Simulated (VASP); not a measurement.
# A point defect in Na2MoO4 (Fd-3m), part 2 of 5

Wanted: what a point defect costs in Na2MoO4 (Fd-3m) and how the lattice relaxes round it. The start is a computed cell from the Materials Project.

VASP 6.6.1, plane waves and PAW; the level of theory is named at each step.

So far. Step 2 (Relaxing the host crystal): The run ended after 6 ionic steps, 0.086 eV below its first step, once forces and stress met EDIFFG = -0.02. The relaxed cell has a = 9.022 Å (conventional setting).

## Step 3: Screening in the host

Level of this step: PBEsol, no spin polarisation; plane waves and PAW (Na, Mo, O) (VASP).

Charged cells interact with their images through the host's screening, so the correction needs its dielectric constant.

Contents of INCAR:

```
SYSTEM = Na2MoO4
PREC = Accurate
ENCUT = 400
EDIFF = 1E-08
NELM = 120
ISMEAR = 0
SIGMA = 0.05
LREAL = .FALSE.
ALGO = Normal
GGA = PS
NBANDS = 46
LWAVE = .FALSE.
LCHARG = .FALSE.
KPAR = 4
LEPSILON = .TRUE.
IBRION = 8
NSW = 1
```

Contents of POSCAR:

```
Na2MoO4
1.0
    0.0000000000      4.5110661399      4.5110661399
    4.5110661399      0.0000000000      4.5110661399
    4.5110661399      4.5110661399      0.0000000000
Na Mo O
4 2 8
Direct
    0.1250000000      0.1250000000      0.1250000000
    0.6250000000      0.1250000000      0.1250000000
    0.1250000000      0.1250000000      0.6250000000
    0.1250000000      0.6250000000      0.1250000000
    0.5000000000      0.5000000000      0.5000000000
    0.7500000000      0.7500000000      0.7500000000
    0.8647516287      0.8647516287      0.8647516287
    0.8442548861      0.3852483713      0.3852483713
    0.3852483713      0.3852483713      0.8442548861
    0.3852483713      0.8442548861      0.3852483713
    0.8647516287      0.8647516287      0.4057451139
    0.8647516287      0.4057451139      0.8647516287
    0.3852483713      0.3852483713      0.3852483713
    0.4057451139      0.8647516287      0.8647516287
```

Contents of KPOINTS:

```
Automatic mesh
0
Gamma
5 5 5
0 0 0
```

The projector-augmented-wave data sets are Na, Mo and O (PBE family, release 64).

Launch:

```bash
$ mpirun -np 4 vasp_std
```

The program printed:

```text
[banner, memory and clock lines left out]
running    4 mpi-ranks, on    1 nodes
 distrk:  each k-point on    1 cores,    4 groups
 distr:  one band on    1 cores,    1 groups

 POSCAR found type information on POSCAR NaMoO
 POSCAR found :  3 types and      14 ions
 [... a notice as in an earlier step ...]

 LDA part: xc-table for (Slater+PW92), standard interpolation
 POSCAR, INCAR and KPOINTS ok, starting setup
 FFT: planning ... GRIDC
 FFT: planning ... GRID_SOFT
 FFT: planning ... GRID
 WAVECAR not read
 entering main loop
       N       E                     dE             d eps       ncg     rms          rms(c)
DAV:   1     0.393406428145E+03    0.39341E+03   -0.25703E+04   920   0.100E+03
DAV:   2    -0.799266877450E+02   -0.47333E+03   -0.44906E+03  1202   0.274E+02
DAV:   3    -0.121339534132E+03   -0.41413E+02   -0.40913E+02  1116   0.904E+01
DAV:   4    -0.122429408258E+03   -0.10899E+01   -0.10873E+01  1106   0.166E+01
DAV:   5    -0.122463853400E+03   -0.34445E-01   -0.34439E-01  1122   0.281E+00    0.905E+01
DAV:   6    -0.103117321068E+03    0.19347E+02   -0.91327E+01  1060   0.488E+01    0.165E+01
DAV:   7    -0.100226537743E+03    0.28908E+01   -0.25585E+01  1056   0.333E+01    0.303E+01
DAV:   8    -0.990974160577E+02    0.11291E+01   -0.27589E+00  1088   0.113E+01    0.158E+00
DAV:   9    -0.990851508416E+02    0.12265E-01   -0.19119E-01  1008   0.241E+00    0.863E-01
DAV:  10    -0.990795420143E+02    0.56088E-02   -0.26382E-02  1108   0.724E-01    0.157E+00
DAV:  11    -0.990771387112E+02    0.24033E-02   -0.57101E-03  1108   0.569E-01    0.144E-01
DAV:  12    -0.990769467088E+02    0.19200E-03   -0.15971E-03  1072   0.258E-01    0.122E-01
DAV:  13    -0.990768399806E+02    0.10673E-03   -0.37072E-04  1114   0.100E-01    0.254E-02
DAV:  14    -0.990768428949E+02   -0.29143E-05   -0.27990E-05  1116   0.275E-02    0.270E-02
DAV:  15    -0.990768391357E+02    0.37591E-05   -0.65681E-06  1120   0.149E-02    0.600E-03
DAV:  16    -0.990768392359E+02   -0.10014E-06   -0.29292E-06  1044   0.805E-03    0.267E-03
DAV:  17    -0.990768391398E+02    0.96084E-07   -0.28392E-07  1068   0.304E-03    0.118E-03
DAV:  18    -0.990768391301E+02    0.96925E-08   -0.38847E-08   882   0.103E-03
   1 F= -.99076839E+02 E0= -.99076839E+02  d E =-.344012E-17
 Linear response reoptimize wavefunctions to high precision
DAV:   1    -0.990768391228E+02    0.72559E-08   -0.45347E-09   650   0.384E-04
DAV:   2    -0.990768391229E+02   -0.38199E-10   -0.49086E-10   622   0.117E-04
 Linear response G [H, r] |phi>, progress :
  Direction:   1
       N       E                     dE             d eps       ncg     rms
RMM:   1    -0.255625944968E+03   -0.25563E+03    0.13425E+02  2277   0.921E+01
RMM:   2    -0.254190964551E+03    0.14350E+01   -0.12906E+01  1394   0.207E+01
RMM:   3    -0.254376080666E+03   -0.18512E+00   -0.72287E-01  1524   0.372E+00
RMM:   4    -0.254392646493E+03   -0.16566E-01   -0.20208E-02  1566   0.570E-01
RMM:   5    -0.254393027194E+03   -0.38070E-03   -0.12804E-03  1597   0.118E-01
RMM:   6    -0.254393054229E+03   -0.27035E-04   -0.33882E-04  1648   0.326E-02
RMM:   7    -0.254393058527E+03   -0.42985E-05   -0.31311E-04  1800   0.169E-02
RMM:   8    -0.254393060369E+03   -0.18417E-05    0.26481E-04  1863   0.139E-02
RMM:   9    -0.254393066320E+03   -0.59508E-05   -0.39618E-04  2004   0.133E-02
RMM:  10    -0.254393062451E+03    0.38686E-05   -0.30822E-04  2052   0.131E-02
RMM:  11    -0.254393063536E+03   -0.10854E-05   -0.20467E-04  2063   0.131E-02
 Linear response G [H, r] |phi>, progress :
  Direction:   2
       N       E                     dE             d eps       ncg     rms
RMM:   1    -0.255243299838E+03   -0.25524E+03    0.13774E+02  2276   0.921E+01
RMM:   2    -0.254271255432E+03    0.97204E+00   -0.12650E+01  1397   0.207E+01
RMM:   3    -0.254446942078E+03   -0.17569E+00   -0.69897E-01  1524   0.369E+00
RMM:   4    -0.254463205920E+03   -0.16264E-01   -0.18927E-02  1569   0.564E-01
RMM:   5    -0.254463602876E+03   -0.39696E-03   -0.11817E-03  1601   0.118E-01
RMM:   6    -0.254463649075E+03   -0.46200E-04   -0.50390E-04  1639   0.347E-02
RMM:   7    -0.254463654652E+03   -0.55762E-05   -0.50068E-04  1751   0.195E-02
RMM:   8    -0.254463652144E+03    0.25081E-05   -0.10969E-03  1811   0.165E-02
RMM:   9    -0.254463658963E+03   -0.68192E-05   -0.10394E-03  1925   0.159E-02
RMM:  10    -0.254463650891E+03    0.80723E-05   -0.87785E-04  1941   0.157E-02
RMM:  11    -0.254463657827E+03   -0.69366E-05   -0.54401E-04  1951   0.156E-02
 Linear response G [H, r] |phi>, progress :
  Direction:   3
       N       E                     dE             d eps       ncg     rms
RMM:   1    -0.257502759091E+03   -0.25750E+03    0.10027E+02  2256   0.913E+01
RMM:   2    -0.252965112536E+03    0.45376E+01   -0.14867E+01  1392   0.207E+01
RMM:   3    -0.253206788259E+03   -0.24168E+00   -0.79070E-01  1523   0.376E+00
RMM:   4    -0.253225194012E+03   -0.18406E-01   -0.23599E-02  1561   0.579E-01
RMM:   5    -0.253225939264E+03   -0.74525E-03   -0.11004E-03  1565   0.121E-01
RMM:   6    -0.253226008942E+03   -0.69678E-04   -0.11051E-04  1599   0.314E-02
RMM:   7    -0.253226011357E+03   -0.24156E-05   -0.33945E-05  1702   0.141E-02
RMM:   8    -0.253226014942E+03   -0.35844E-05    0.50745E-04  1730   0.106E-02
RMM:   9    -0.253226015628E+03   -0.68573E-06    0.28658E-04  1826   0.988E-03
RMM:  10    -0.253226018157E+03   -0.25295E-05   -0.10370E-04  1865   0.970E-03
RMM:  11    -0.253226011619E+03    0.65385E-05   -0.43447E-04  1881   0.969E-03
 Linear response to external field (no local field effect), progress :
  Direction:   1
       N       E                     dE             d eps       ncg     rms          rms(c)
RMM:   1    -0.159727332821E+01   -0.15973E+01   -0.67970E+00  1801   0.498E+00
RMM:   2    -0.163535751913E+01   -0.38084E-01   -0.98278E-02  1381   0.125E+00
RMM:   3    -0.163756079143E+01   -0.22033E-02   -0.35740E-03  1524   0.222E-01
RMM:   4    -0.163765745838E+01   -0.96667E-04   -0.17838E-04  1515   0.419E-02
RMM:   5    -0.163766189354E+01   -0.44352E-05   -0.93050E-06  1572   0.922E-03
RMM:   6    -0.163766216166E+01   -0.26812E-06   -0.14442E-06  1576   0.250E-03
RMM:   7    -0.163766217413E+01   -0.12474E-07   -0.87025E-07  1615   0.112E-03
RMM:   8    -0.163766217884E+01   -0.47040E-08   -0.87267E-07  1470   0.817E-04
RMM:   9    -0.163766218627E+01   -0.74376E-08   -0.93618E-07  1333   0.755E-04
RMM:  10    -0.163766218495E+01    0.13203E-08   -0.88950E-07  1244   0.743E-04
RMM:  11    -0.163766219191E+01   -0.69540E-08   -0.10442E-06  1266   0.740E-04
RMM:  12    -0.163766219102E+01    0.89277E-09   -0.39904E-06  1253   0.735E-04
[...]
RMM:   1    -0.158686525880E+01   -0.15869E+01   -0.67162E+00  3242   0.496E+00
RMM:   2    -0.162526969180E+01   -0.38404E-01   -0.96735E-02  2471   0.123E+00    0.466E+00
RMM:   3    -0.125052327905E+01    0.37475E+00   -0.27496E+00  2634   0.573E+00    0.396E+00
RMM:   4    -0.102624790116E+01    0.22428E+00   -0.56852E-01  2604   0.285E+00    0.801E-01
RMM:   5    -0.105233350455E+01   -0.26086E-01   -0.19394E-01  2670   0.166E+00    0.411E-01
RMM:   6    -0.104238108574E+01    0.99524E-02   -0.12158E-02  2696   0.457E-01    0.126E-01
RMM:   7    -0.104747066735E+01   -0.50896E-02   -0.14630E-03  2813   0.106E-01    0.350E-02
RMM:   8    -0.104803162920E+01   -0.56096E-03   -0.51515E-04  2734   0.254E-02    0.128E-02
RMM:   9    -0.104817633675E+01   -0.14471E-03   -0.21811E-04  2756   0.171E-02    0.412E-03
RMM:  10    -0.104808751214E+01    0.88825E-04   -0.80045E-05  2711   0.481E-03    0.117E-03
RMM:  11    -0.104803857585E+01    0.48936E-04    0.12634E-05  2848   0.196E-03    0.747E-04
RMM:  12    -0.104803320506E+01    0.53708E-05    0.18889E-05  2794   0.155E-03    0.278E-04
RMM:  13    -0.104802315003E+01    0.10055E-04    0.29537E-05  2974   0.948E-04    0.436E-05
RMM:  14    -0.104802081812E+01    0.23319E-05    0.36801E-05  2615   0.769E-04    0.667E-06
 change of polarisation eV/A/(eV/A) component  2 :     0.013     1.942    -0.009
 dielectric tensor                  component  2 :     0.013     2.914    -0.009
 Linear response to external field, progress :
  Direction:   3
       N       E                     dE             d eps       ncg     rms          rms(c)
RMM:   1    -0.158687983140E+01   -0.15869E+01   -0.67163E+00  3239   0.496E+00
RMM:   2    -0.162526869566E+01   -0.38389E-01   -0.96775E-02  2476   0.123E+00    0.466E+00
RMM:   3    -0.125126671544E+01    0.37400E+00   -0.27597E+00  2636   0.573E+00    0.396E+00
RMM:   4    -0.102643205160E+01    0.22483E+00   -0.57052E-01  2610   0.285E+00    0.801E-01
RMM:   5    -0.105235209419E+01   -0.25920E-01   -0.19416E-01  2669   0.166E+00    0.411E-01
RMM:   6    -0.104239210590E+01    0.99600E-02   -0.12193E-02  2694   0.457E-01    0.126E-01
RMM:   7    -0.104747301863E+01   -0.50809E-02   -0.14969E-03  2805   0.106E-01    0.351E-02
RMM:   8    -0.104803290736E+01   -0.55989E-03   -0.52094E-04  2744   0.254E-02    0.128E-02
RMM:   9    -0.104817690440E+01   -0.14400E-03   -0.21570E-04  2747   0.171E-02    0.415E-03
RMM:  10    -0.104808553547E+01    0.91369E-04   -0.84450E-05  2715   0.492E-03    0.113E-03
RMM:  11    -0.104803875600E+01    0.46779E-04    0.11803E-05  2840   0.190E-03    0.734E-04
RMM:  12    -0.104803320597E+01    0.55500E-05    0.21254E-05  2827   0.153E-03    0.282E-04
RMM:  13    -0.104802293960E+01    0.10266E-04    0.38751E-05  2962   0.940E-04    0.432E-05
RMM:  14    -0.104801961282E+01    0.33268E-05    0.30903E-05  2629   0.770E-04    0.713E-06
 change of polarisation eV/A/(eV/A) component  3 :     0.002     0.002     1.942
 dielectric tensor                  component  3 :     0.002     0.002     2.914
 Linear response DOF=           3
 Linear response progress:
  Degree of freedom:   1/  3
       N       E                     dE             d eps       ncg     rms          rms(c)
RMM:   1    -0.174016146560E-02   -0.17402E-02   -0.13688E-02  5098   0.576E-01
RMM:   2    -0.137192962875E-02    0.36823E-03   -0.34690E-04  5597   0.779E-02    0.522E-02
RMM:   3    -0.133626722510E-02    0.35662E-04   -0.25066E-04  5620   0.573E-02    0.472E-02
RMM:   4    -0.131470341584E-02    0.21564E-04   -0.39043E-05  5692   0.240E-02    0.101E-02
RMM:   5    -0.131661385973E-02   -0.19104E-05   -0.56846E-06  5748   0.905E-03    0.600E-03
RMM:   6    -0.131725981102E-02   -0.64595E-06   -0.33760E-07  5826   0.231E-03    0.159E-03
RMM:   7    -0.131733269939E-02   -0.72888E-07   -0.33497E-07  5766   0.179E-03    0.688E-04
RMM:   8    -0.131730818796E-02    0.24511E-07    0.31628E-09  5870   0.574E-04    0.240E-04
RMM:   9    -0.131725660431E-02    0.51584E-07   -0.14568E-08  5560   0.319E-04    0.827E-05
RMM:  10    -0.131722200218E-02    0.34602E-07   -0.41963E-09  6256   0.901E-05    0.357E-05
RMM:  11    -0.131720339449E-02    0.18608E-07   -0.37747E-09  6156   0.435E-05    0.147E-05
RMM:  12    -0.131720130244E-02    0.20921E-08    0.30348E-10  6455   0.227E-05    0.614E-06
 first order change of Fermi-energy   0.28652E-02
 force on displaced ion       1 direction 1 :  -3.486  -0.350  -0.350
 Born effective charge ion    1 direction 1 :   1.242  -0.257  -0.257
 Linear response progress:
  Degree of freedom:   2/  3
       N       E                     dE             d eps       ncg     rms          rms(c)
RMM:   1    -0.132875232791E+00   -0.13288E+00   -0.28002E-02  6052   0.149E+00
RMM:   2    -0.123295826754E+00    0.95794E-02   -0.78516E-03  3731   0.436E-01    0.743E-01
RMM:   3    -0.120208712543E+00    0.30871E-02   -0.22718E-03  3982   0.165E-01    0.487E-01
RMM:   4    -0.119198489600E+00    0.10102E-02   -0.33633E-03  3925   0.229E-01    0.179E-01
RMM:   5    -0.118843335746E+00    0.35515E-03   -0.33954E-04  3971   0.735E-02    0.280E-02
RMM:   6    -0.118895627734E+00   -0.52292E-04   -0.16321E-05  4086   0.259E-02    0.775E-03
RMM:   7    -0.118897723126E+00   -0.20954E-05   -0.73423E-06  4220   0.497E-03    0.322E-03
RMM:   8    -0.118896651896E+00    0.10712E-05   -0.45708E-06  4255   0.263E-03    0.115E-03
RMM:   9    -0.118894506931E+00    0.21450E-05   -0.46776E-07  4000   0.113E-03    0.271E-04
RMM:  10    -0.118894302531E+00    0.20440E-06   -0.44957E-07  4320   0.330E-04    0.150E-04
RMM:  11    -0.118894327216E+00   -0.24685E-07   -0.62587E-07  4433   0.188E-04    0.622E-05
RMM:  12    -0.118894374381E+00   -0.47165E-07   -0.74406E-07  4519   0.148E-04    0.188E-05
RMM:  13    -0.118894388820E+00   -0.14439E-07   -0.82428E-07  4673   0.120E-04    0.293E-06
RMM:  14    -0.118894358835E+00    0.29985E-07   -0.51951E-07  4789   0.110E-04    0.130E-06
RMM:  15    -0.118894368592E+00   -0.97569E-08   -0.58275E-07  4395   0.109E-04    0.760E-07
RMM:  16    -0.118894354418E+00    0.14174E-07   -0.10435E-06  4460   0.109E-04    0.281E-07
RMM:  17    -0.118894366190E+00   -0.11772E-07   -0.97110E-07  4022   0.108E-04    0.104E-07
RMM:  18    -0.118894365498E+00    0.69142E-09   -0.10169E-06  3882   0.108E-04    0.611E-08
 first order change of Fermi-energy  -0.14065E+00
 force on displaced ion       5 direction 1 : -57.002   0.000   0.000
 Born effective charge ion    5 direction 1 :   3.061   0.000   0.000
 Linear response progress:
  Degree of freedom:   3/  3
       N       E                     dE             d eps       ncg     rms          rms(c)
RMM:   1    -0.372989952514E+00   -0.37299E+00    0.28635E-01  7115   0.241E+00
RMM:   2    -0.367803340075E+00    0.51866E-02   -0.10921E-02  5515   0.453E-01    0.489E-01
RMM:   3    -0.368775481500E+00   -0.97214E-03   -0.18860E-03  5811   0.146E-01    0.389E-01
RMM:   4    -0.369388566659E+00   -0.61309E-03   -0.78989E-04  5771   0.106E-01    0.152E-01
RMM:   5    -0.370168208394E+00   -0.77964E-03   -0.16916E-04  5214   0.504E-02    0.376E-02
RMM:   6    -0.370135870412E+00    0.32338E-04   -0.24793E-05  5774   0.168E-02    0.153E-02
RMM:   7    -0.370050391712E+00    0.85479E-04   -0.58772E-06  5917   0.805E-03    0.348E-03
RMM:   8    -0.370013036669E+00    0.37355E-04    0.12783E-07  6015   0.339E-03    0.150E-03
RMM:   9    -0.370011241119E+00    0.17955E-05   -0.25822E-07  5988   0.928E-04    0.460E-04
RMM:  10    -0.370012547879E+00   -0.13068E-05   -0.27094E-07  6344   0.412E-04    0.280E-04
RMM:  11    -0.370013980754E+00   -0.14329E-05   -0.16481E-07  6047   0.369E-04    0.103E-04
RMM:  12    -0.370013855966E+00    0.12479E-06   -0.56280E-08  6797   0.206E-04    0.493E-05
RMM:  13    -0.370013646640E+00    0.20933E-06    0.81867E-08  6685   0.201E-04    0.155E-05
RMM:  14    -0.370013654174E+00   -0.75336E-08    0.98511E-09  7138   0.180E-04    0.330E-06
 first order change of Fermi-energy  -0.18427E-01
 force on displaced ion       7 direction 1 : -14.948 -10.319 -10.319
 Born effective charge ion    7 direction 1 :  -1.377  -0.551  -0.551
 Born effective charges drift removed
 Linear response finished
```

Run time: 18 min. Hardware: 4 MPI ranks of AMD EPYC 7R43, shared host; peak memory 2.7 GiB.

(Continued in part 3 of 5.)

[Lines on the potential files, build, host, timing and source positions are cut from VASP's logs without a mark.]

[Logs are printed without paths, hosts, clocks, repeated set-up lines and the standing remarks that a program may print on its own settings, such as how far it seeks lower states.]

[Hosts, paths, dates, database ids (printed as entryN), source tags and the programs' standing remarks are cut or masked in the printed files.]

[In band tables of VASP the shares of atoms and orbitals are scaled to a sum of 1 inside the atoms' spheres.]

[Runs that stopped without an error message from VASP are left out.]
